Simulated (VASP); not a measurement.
Consider the following.

```
TlCl
1.0
    3.61696     0.00000     0.00000
    0.00000     3.61696     0.00000
    0.00000     0.00000     3.76766
Tl Cl
1 1
Direct
  0.00000   0.00000   0.00000
  0.50000   0.50000   0.50000
```

All values below come from PBEsol GGA, VASP's PBE PAW potentials (set 64) (plane waves; VASP). Settings: 480 eV cut-off, 6×6×6 Γ-centred mesh, Gaussian smearing of 0.050 eV, potentials Tl_d Cl.

Problem. Give the stress tensor in GPa (positive for a compressed cell).

Solution. 
```
3.37  0.00  0.00
0.00  3.37  0.00
0.00  0.00  2.32
```
The pressure is its mean diagonal, 3.02 GPa.

The compound is TlCl in the CsCl type structure. This cell was strained or had an atom moved on purpose.
